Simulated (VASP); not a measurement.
# Ti3ZnCu3 (Pm-3m) in VASP: single point with PBE

Aim: the single point of Ti3ZnCu3 with PBE.

Program: VASP 6.6.1. These are calculated values, not measurements. Logs are shortened: lines on timing, memory, paths and dates and some standing lists are left out, and cuts for length are marked.

## 1. The undisturbed crystal

The structure is cubic, space group Pm-3m (No. 221). The conventional cell has a = 4.930 Å, b = 4.930 Å, c = 4.930 Å, α = 90.00°, β = 90.00°, γ = 90.00°. Around Ti (site symmetry 4/mmm) lie 4 Cu at 2.47 Å. Zn (site symmetry m-3m) has 6 Cu at 2.47 Å as nearest neighbours. Cu (site symmetry 4/mmm) has 4 Ti at 2.47 Å and 2 Zn at 2.47 Å as nearest neighbours.

The cell was built by a generator and needn't be a form met in nature.

## 2. Single point, PBE (species swapped into the Ca3PCl3 type (Pm-3m, No. 221))

The input, INCAR:

```
SYSTEM = Ti3ZnCu3
  PREC = Accurate
  ENCUT = 520
  EDIFF = 1E-6
  ISMEAR = 0
  SIGMA = 0.1
  LREAL = .False.
  LASPH = .True.
  NELM = 100
  ALGO = Fast
  ISIF = 2
  LWAVE = .False.
  LCHARG = .False.
  GGA = PE
  NBANDS = 50
```

The input, KPOINTS:

```
Automatic mesh
0
Gamma
  8 8 8
  0 0 0
```

The input, POSCAR:

```
Ti3ZnCu3
1.0
    4.9304635496      0.0000000000      0.0000000000
    0.0000000000      4.9304635496      0.0000000000
    0.0000000000      0.0000000000      4.9304635496
Ti Zn Cu
3 1 3
Direct
    0.0000000000      0.5000000000      0.5000000000
    0.5000000000      0.0000000000      0.5000000000
    0.5000000000      0.5000000000      0.0000000000
    0.0000000000      0.0000000000      0.0000000000
    0.5000000000      0.0000000000      0.0000000000
    0.0000000000      0.5000000000      0.0000000000
    0.0000000000      0.0000000000      0.5000000000
```

Potentials or basis: VASP PAW PBE potentials, release 64 (Ti_sv, Zn, Cu).

Launch:

```sh
$ cat potpaw_PBE.64/Ti_sv/POTCAR potpaw_PBE.64/Zn/POTCAR potpaw_PBE.64/Cu/POTCAR > POTCAR
$ mpirun -np 1 vasp_std > vasp.out
```

OUTCAR:

```text
SYSTEM = Ti3ZnCu3
   PREC = Accurate
   ENCUT = 520
   EDIFF = 1E-6
   ISMEAR = 0
   LREAL = .False.
   LASPH = .True.
   NELM = 100
   ISIF = 2
   GGA = PE

 ion  position               nearest neighbor table
   1  0.000  0.500  0.500-   6 2.47   7 2.47   6 2.47   7 2.47
   2  0.500  0.000  0.500-   5 2.47   7 2.47   5 2.47   7 2.47
   3  0.500  0.500  0.000-   5 2.47   6 2.47   5 2.47   6 2.47
   4  0.000  0.000  0.000-   5 2.47   6 2.47   7 2.47   7 2.47   6 2.47   5 2.47
   5  0.500  0.000  0.000-   2 2.47   3 2.47   4 2.47   2 2.47   3 2.47   4 2.47
   6  0.000  0.500  0.000-   1 2.47   3 2.47   4 2.47   1 2.47   4 2.47   3 2.47
   7  0.000  0.000  0.500-   1 2.47   2 2.47   4 2.47   4 2.47   1 2.47   2 2.47

  LATTYP: Found a simple cubic cell.
 ALAT       =     4.9304635496

  Lattice vectors:

 A1 = (   4.9304635496,   0.0000000000,   0.0000000000)
 A2 = (   0.0000000000,   4.9304635496,   0.0000000000)
 A3 = (   0.0000000000,   0.0000000000,   4.9304635496)

Analysis of symmetry for initial positions (statically):
=====================================================================
 Subroutine PRICEL returns:
 Original cell was already a primitive cell.

 Routine SETGRP: Setting up the symmetry group for a
 simple cubic supercell.

 Subroutine GETGRP returns: Found 48 space group operations
 (whereof 48 operations were pure point group operations)
 out of a pool of 48 trial point group operations.

The static configuration has the point symmetry O_h .

Analysis of symmetry for dynamics (positions and initial velocities):
=====================================================================
 Subroutine PRICEL returns:
 Original cell was already a primitive cell.

 Routine SETGRP: Setting up the symmetry group for a
 simple cubic supercell.

 Subroutine GETGRP returns: Found 48 space group operations
 (whereof 48 operations were pure point group operations)
 out of a pool of 48 trial point group operations.

The dynamic configuration has the point symmetry O_h .

 Subroutine INISYM returns: Found 48 space group operations
 (whereof 48 operations are pure point group operations),
 and found     1 'primitive' translations

----------------------------------------------------------------------------------------

                                     Primitive cell

  volume of cell :     119.8570

  direct lattice vectors                    reciprocal lattice vectors
     4.930463550  0.000000000  0.000000000     0.202820686  0.000000000  0.000000000
     0.000000000  4.930463550  0.000000000     0.000000000  0.202820686  0.000000000
     0.000000000  0.000000000  4.930463550     0.000000000  0.000000000  0.202820686

  length of vectors
     4.930463550  4.930463550  4.930463550     0.202820686  0.202820686  0.202820686

  position of ions in fractional coordinates (direct lattice)
     0.000000000  0.500000000  0.500000000
     0.500000000  0.000000000  0.500000000
     0.500000000  0.500000000  0.000000000
     0.000000000  0.000000000  0.000000000
     0.500000000  0.000000000  0.000000000
     0.000000000  0.500000000  0.000000000
     0.000000000  0.000000000  0.500000000

  ion indices of the primitive-cell ions
   primitive index   ion index
                 1           1
                 2           2
                 3           3
                 4           4
                 5           5
                 6           6
                 7           7

----------------------------------------------------------------------------------------

 KPOINTS: Automatic mesh

Automatic generation of k-mesh.
 Grid dimensions read from file:
 generate k-points for:    8    8    8

 Generating k-lattice:

  Cartesian coordinates                     Fractional coordinates (reciprocal lattice)
     0.025352586  0.000000000  0.000000000     0.125000000  0.000000000  0.000000000
     0.000000000  0.025352586  0.000000000     0.000000000  0.125000000  0.000000000
     0.000000000  0.000000000  0.025352586     0.000000000  0.000000000  0.125000000

  Length of vectors
     0.025352586  0.025352586  0.025352586

  Shift w.r.t. Gamma in fractional coordinates (k-lattice)
     0.000000000  0.000000000  0.000000000

 Subroutine IBZKPT returns following result:
 ===========================================

 Found     35 irreducible k-points:

 Following reciprocal coordinates:
            Coordinates               Weight
  0.000000  0.000000  0.000000      1.000000
  0.125000  0.000000  0.000000      6.000000
  0.250000  0.000000  0.000000      6.000000
  0.375000  0.000000  0.000000      6.000000
  0.500000  0.000000  0.000000      3.000000
  0.125000  0.125000  0.000000     12.000000
[... 16 lines left out ...]
  0.375000  0.375000  0.125000     24.000000
  0.500000  0.375000  0.125000     24.000000
 [... further k-points ...]
   k-points           NKPTS =     35   k-points in BZ     NKDIM =     35   number of bands    NBANDS=     50
   number of dos      NEDOS =    301   number of ions     NIONS =      7
   total plane-waves  NPLWV =  64000
   dimension x,y,z NGX =    40 NGY =   40 NGZ =   40
   dimension x,y,z NGXF=    80 NGYF=   80 NGZF=   80
   ions per type =               3   1   3
   NGX,Y,Z   is equivalent  to a cutoff of  13.49, 13.49, 13.49 a.u.
   NGXF,Y,Z  is equivalent  to a cutoff of  26.97, 26.97, 26.97 a.u.
 SYSTEM =  Ti3ZnCu3
   PREC   = accura    normal or accurate (medium, high low for compatibility)
   ISTART =      0    job   : 0-new  1-cont  2-samecut
   ICHARG =      2    charge: 1-file 2-atom 10-const
   ISPIN  =      1    spin polarized calculation?
   LNONCOLLINEAR =      F non collinear calculations
   LSORBIT =      F    spin-orbit coupling
   LASPH  =      T    aspherical Exc in radial PAW
   ENCUT  =  520.0 eV  38.22 Ry    6.18 a.u.   9.17  9.17  9.17*2*pi/ulx,y,z
   NELM   =    100;   NELMIN=  2; NELMDL= -5     # of ELM steps
   EDIFF  = 0.1E-05   stopping-criterion for ELM
   LREAL  =      F    real-space projection
   EDIFFG = 0.1E-04   stopping-criterion for IOM
   NSW    =      0    number of steps for IOM
   IBRION =     -1    ionic relax: 0-MD 1-quasi-New 2-CG
   NFREE  =      0    steps in history (QN), initial steepest desc. (CG)
   ISIF   =      2    stress and relaxation
   ISYM   =      2    0-nonsym 1-usesym 2-fastsym
   POTIM  = 0.5000    time-step for ionic-motion
   TEBEG  =    0.0;   TEEND  =   0.0 temperature during run
   PSTRESS=    0.0 pullay stress
   NELECT =      81.0000    total number of electrons
   NUPDOWN=      -1.0000    fix difference up-down
   EMIN   =  10.00;   EMAX   =-10.00  energy-range for DOS
   EFERMI =   0.00;   METHOD = LEGACY
   ISMEAR =     0;   SIGMA  =   0.10  broadening in eV -4-tet -1-fermi 0-gaus
   EFERMI_NEDOS =   21; number of points for ismear=-14 and -15
   IALGO  =     68    algorithm
   IMIX   =      4    mixing-type and parameters
     AMIX     =   0.40;   BMIX     =  1.00
     AMIX_MAG =   1.60;   BMIX_MAG =  1.00
  volume/ion in A,a.u.               =      17.12       115.55
  Fermi-wavevector in a.u.,A,eV,Ry     =   1.436643  2.714861 28.081637  2.063942
  Thomas-Fermi vector in A             =   2.555808
   LORBIT       =      0    0 simple, 1 ext, 2 COOP (PROOUT), +10 PAW based schemes
   GGA     = PE    functional components
   LHFCALC =     F    Hartree Fock is set to
   AEXX    =    0.0000 exact exchange contribution
   IVDW    =     0    specifies the selected vdW correction
   LEPSILON=     F    determine dielectric tensor
   LRPA    =     F    only Hartree local field effects (RPA)
 non-spin polarized calculation
 RMM-DIIS sequential band-by-band and
 Gauss-broadening in eV      SIGMA  =   0.10
  energy-cutoff  :      520.00
  volume of cell :      119.86
 maximum number of plane-waves:      3248
 NGX is ok and might be reduce to    40
   NGX = 19   NGY = 19   NGZ = 19

 number of electron      81.0000021 magnetization

 Free energy of the ion-electron system (eV)
  ---------------------------------------------------
  ext. energy  EPLUGINS =         0.00000000
  ---------------------------------------------------
  free energy    TOTEN  =       -31.86896123 eV

  energy without entropy =      -31.82199815  energy(sigma->0) =      -31.84547969

 E-fermi :   5.9404     XC(G=0): -11.0492

 val. band max:        5.9343655885   @ k =   0.3750   0.3750   0.0000
 cond. band min:       5.9411289989   @ k =   0.3750   0.3750   0.2500
 fundamental gap:      0.0067634104
 Fermi energy:         5.9403938026

 k-point     1 :       0.0000    0.0000    0.0000
  band No.  band energies     occupation
      1     -51.3986      2.00000
      2     -51.3870      2.00000
      3     -51.3870      2.00000
      4     -27.7426      2.00000
      5     -27.7426      2.00000
      6     -27.7426      2.00000
[... 42 lines left out ...]
     49       7.9529      0.00000
     50      10.6241      0.00000

 k-point     2 :       0.1250    0.0000    0.0000
  band No.  band energies     occupation
      1     -51.3981      2.00000
      2     -51.3874      2.00000
      3     -51.3869      2.00000
      4     -27.7420      2.00000
      5     -27.7420      2.00000
      6     -27.7415      2.00000
[... 42 lines left out ...]
     49       7.8538      0.00000
     50       8.8149      0.00000

 k-point     3 :       0.2500    0.0000    0.0000
  band No.  band energies     occupation
      1     -51.3969      2.00000
      2     -51.3884      2.00000
      3     -51.3868      2.00000
      4     -27.7405      2.00000
      5     -27.7405      2.00000
      6     -27.7388      2.00000
[... 1102 lines left out ...]
     49       7.4325      0.00000
     50       8.0364      0.00000

 k-point    24 :       0.5000    0.3750    0.1250
  band No.  band energies     occupation
      1     -51.3917      2.00000
      2     -51.3905      2.00000
      3     -51.3890      2.00000
      4     -27.7685      2.00000
      5     -27.7281      2.00000
      6     -27.7081      2.00000
[... 42 lines left out ...]
     49       7.3917      0.00000
     50       8.0121      0.00000

 [... further k-points ...]

------------------------ aborting loop because EDIFF is reached ----------------------------------------

  FORCE on cell =-STRESS in cart. coord.  units (eV):
  Direction    XX          YY          ZZ          XY          YZ          ZX
  --------------------------------------------------------------------------------------
  -------------------------------------------------------------------------------------
  Total        0.1323383      0.1323383      0.1323383      0.0000000      0.0000000     -0.0000000
  in kB        1.7690210      1.7690210      1.7690210      0.0000000      0.0000000     -0.0000000
  external PRESSURE =       1.7690210 kB  Pullay stress =       0.0000000 kB

 VOLUME and BASIS-vectors are now :
 -----------------------------------------------------------------------------
  energy-cutoff  :      520.00
  volume of cell :      119.86
      direct lattice vectors                 reciprocal lattice vectors
     4.930463550  0.000000000  0.000000000     0.202820686  0.000000000  0.000000000
     0.000000000  4.930463550  0.000000000     0.000000000  0.202820686  0.000000000
     0.000000000  0.000000000  4.930463550     0.000000000  0.000000000  0.202820686

 POSITION                                       TOTAL-FORCE (eV/Angst)
 -----------------------------------------------------------------------------------
      0.00000      2.46523      2.46523         0.000000      0.000000      0.000000
      2.46523      0.00000      2.46523         0.000000      0.000000      0.000000
      2.46523      2.46523      0.00000         0.000000      0.000000      0.000000
      0.00000      0.00000      0.00000         0.000000      0.000000      0.000000
      2.46523      0.00000      0.00000         0.000000      0.000000      0.000000
      0.00000      2.46523      0.00000         0.000000      0.000000      0.000000
      0.00000      0.00000      2.46523         0.000000      0.000000      0.000000
 -----------------------------------------------------------------------------------
    total drift:                                0.000000      0.000000     -0.000000

  FREE ENERGIE OF THE ION-ELECTRON SYSTEM (eV)
  ---------------------------------------------------
  free  energy   TOTEN  =       -31.8689612340 eV

  energy  without entropy=      -31.8219981534  energy(sigma->0) =      -31.84547969
```

Wall time 18 min (1 thread of AMD EPYC 7R43 (Zen 3), shared host); peak memory 0.34 GiB.

What came out:

```yaml
Free_energy: -31.8690 eV
Pressure: 0.2 GPa
Band_gap_on_the_k_mesh: none (metal or under the smearing width)
```
